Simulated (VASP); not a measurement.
Calculation: PBEsol GGA, VASP's PBE PAW potentials (set 64) (plane waves; VASP 6.6.1).

Input for VASP

### KPOINTS
```
Automatic mesh
0
Gamma
8 8 8
0 0 0
```

POSCAR:
```
CdS
1
    0.0000000000     2.7270549019     2.7270549019
    2.7270549019     0.0000000000     2.7270549019
    2.7270549019     2.7270549019     0.0000000000
Cd S
1 1
Direct
  0.0000000000   0.0000000000   0.0000000000
  0.2500000000   0.2500000000   0.2500000000
```

### INCAR
```
SIGMA  =  0.05   ! width (eV)
LCHARG  =  .FALSE.
EDIFF  =  1E-6   ! SCF stop (eV)
ENCUT  =  500   ! plane-wave cut-off (eV)
PSTRESS  =  300
NELM  =  100   ! most electronic steps
LASPH  =  .TRUE.
GGA  =  PS   ! PBEsol
EDIFFG  =  -0.02   ! ionic stop
SYSTEM  =  CdS
ALGO  =  Normal
LMAXMIX  =  4
ISIF  =  3
NSW  =  40   ! most ionic steps
PREC  =  Accurate
ISMEAR  =  0
LWAVE  =  .FALSE.
LREAL  =  .FALSE.   ! projection in real space or not
IBRION  =  2
```

POTCAR, in this order: Cd S (PBE.64 set). Program: vasp_std.

Energy and stress use the plane-wave basis of the starting cell.

### Question
Estimate the energy per atom (σ→0), volume per atom, band gap (on the k-mesh).

### Answer

* **energy per atom (σ→0)**: -2.984 eV/atom
* **band gap (on the k-mesh)**: 1.49 eV
* **volume per atom**: 19.07 Å³/atom

File OSZICAR:
```
...
   3 F= 0.11743766E+01 E0= 0.11743766E+01  d E =-.800663E-01
       N       E                     dE             d eps       ncg     rms          rms(c)
DAV:   1    -0.596803465389E+01    0.15196E-01   -0.16820E-02   789   0.201E+00    0.216E-01
DAV:   2    -0.596723806094E+01    0.79659E-03   -0.19312E-03   844   0.864E-01    0.103E-01
DAV:   3    -0.596716219290E+01    0.75868E-04   -0.19610E-04   824   0.193E-01    0.787E-02
DAV:   4    -0.596715645788E+01    0.57350E-05   -0.20724E-05   784   0.554E-02    0.127E-02
DAV:   5    -0.596715653513E+01   -0.77251E-07   -0.38720E-06   664   0.409E-02
   4 F= 0.11742306E+01 E0= 0.11742306E+01  d E =-.802123E-01
```

The compound is CdS in the zinc blende structure, a metastable form; wurtzite is the usual one at ambient pressure. This run relaxes it under an external pressure of 30 GPa, where real CdS has long since turned to rocksalt, so the squeezed zinc blende cell is hypothetical. Symmetry was kept, so distortions that lower it aren't found.
